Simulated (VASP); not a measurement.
Wanted: the native input for a VASP 6.6.1 run.

* Task: relaxation of the atoms
* Functional: RPBE
* Potentials or basis: VASP PAW PBE potentials, release 64 (Be, Cr_pv)
* Cutoff: 520 eV
* k mesh: 9 × 9 × 9
* Occupations: methfessel-paxton, width 0.2 eV
* Spin: collinear spin, ferromagnetic start
* Starting moments: [0.0, 0.0, 0.0, 0.0, 3.0] μB
* Further INCAR settings: ALGO = Normal; EDIFF = 1e-06; IBRION = 2; EDIFFG = -0.02; NSW = 40

The structure of Be4Cr lies in POSCAR:

```
Be4Cr
1.0
   -2.1814546100      2.1814546100      2.1814546100
    2.1814546100     -2.1814546100      2.1814546100
    2.1814546100      2.1814546100     -2.1814546100
Be Cr
4 1
Direct
    0.0000000000      0.0000000000      0.5000000000
    0.0000000000      0.5000000000      0.0000000000
    0.5000000000      0.0000000000      0.0000000000
    0.5000000000      0.5000000000      0.5000000000
    0.0000000000      0.0000000000      0.0000000000
```

The cell was built by a generator and needn't be a form met in nature.

The input as run:

INCAR

```
PREC     = Accurate       # precision mode
ENCUT    = 520            # plane-wave cutoff, eV
EDIFF    = 1E-6           # SCF threshold, eV
ISMEAR   = 1              # smearing method
SIGMA    = 0.2            # smearing width, eV
LREAL    = F              # projectors in reciprocal space
LASPH    = T              # aspherical terms in the spheres
NELM     = 150            # most SCF steps
ALGO     = Normal         # electronic algorithm
ISIF     = 2              # what is computed and relaxed
LWAVE    = F              # write WAVECAR
LCHARG   = F              # write CHGCAR
ISPIN    = 2              # spin polarisation
MAGMOM   = 0 0 0 0 3      # initial moments
LORBIT   = 11             # projections on sites
LMAXMIX  = 4              # l up to which the mixer works
GGA      = RP             # functional
IBRION   = 2              # ionic algorithm
NSW      = 40             # ionic steps
EDIFFG   = -0.02          # ionic threshold
```

KPOINTS

```
regular mesh
0
Gamma
  9 9 9
```

Potentials or basis: VASP PAW PBE potentials, release 64 (Be, Cr_pv).

The run is started by

```bash
$ cat potpaw_PBE.64/Be/POTCAR potpaw_PBE.64/Cr_pv/POTCAR > POTCAR
$ mpirun -np 1 vasp_std > vasp.out
```

Results of the run:

```
Pressure after relaxing                               : 73.8 GPa
Band gap on the k mesh                                : none (metal or under the smearing width)
Net moment                                            : 0.54 μB per cell
Site moments                                          : Be +0.02; Cr +0.44 μB
Valence electrons inside the program's atomic spheres : Be 1.39; Cr 12.35
```

Caveat: the relaxation stopped at its first step, so nothing moved; the pressure on the cell as given is tens of GPa; the PAW data sets were made with another functional, which shifts forces and pressure a little.

Wall time 64 s on 1 thread of Intel(R) Xeon(R) Platinum 8375C CPU @ 2.90GHz (Ice Lake), with other jobs on the host, peak memory 0.19 GiB.
